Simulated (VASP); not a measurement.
TcS2:

```xyz
3
Lattice="1.8329 1.0582 5.5416 -1.8329 1.0582 5.5416 0.0000 -2.1165 5.5416" Properties=species:S:1:pos:R:3 pbc="T T T"
Tc    0.0000    0.0000    0.0000
S     0.0000    0.0000    4.1894
S     0.0000    0.0000   12.4353
```

The cell was built by a generator and needn't be a form met in nature.

Base run:

| Item | Value |
| --- | --- |
| Program | VASP 6.6.1 |
| Functional | LDA |
| Potentials or basis | VASP PAW LDA potentials, release 64 (Tc_pv, S) |
| Cutoff | 520 eV |
| k mesh | 6 × 6 × 6 |
| Occupations | gaussian, width 0.05 eV |
| Spin | collinear spin, ferromagnetic start |
| Starting moments | [0.5, 0.0, 0.0] μB |
| Fixed moment | 4 μB |
| Hubbard terms | Tc d U = 6 eV |

Its results: pressure -3.7 GPa; net moment 4.00 μB per cell; site moments Tc +3.46; S +0.11 μB; largest force 0.145 eV/Å.

Question: The run is repeated on the same cell with these changes: fixed moment from 4 μB to none; hubbard terms from Tc d U = 6 eV to Tc d U = 7 eV. What comes out?

Answer: Pressure -6.7 GPa; net moment 3.00 μB per cell; site moments Tc +3.25; S -0.12 μB; largest force 0.595 eV/Å.

Caveats: the moment is held away from its start (some runs); the total moment is fixed, so each spin has its own Fermi level (some runs).

Time and hardware: of two timed runs behind this (LDA+U single point; inputs of 3 atoms), the shorter took 2.1 min of wall time and the longer 4.5 min, on one MPI rank of Intel Xeon Platinum 8375C (Ice Lake). Launch command: `mpirun -np 1 vasp_std > vasp.out`. The hosts were shared, so the times are rough.
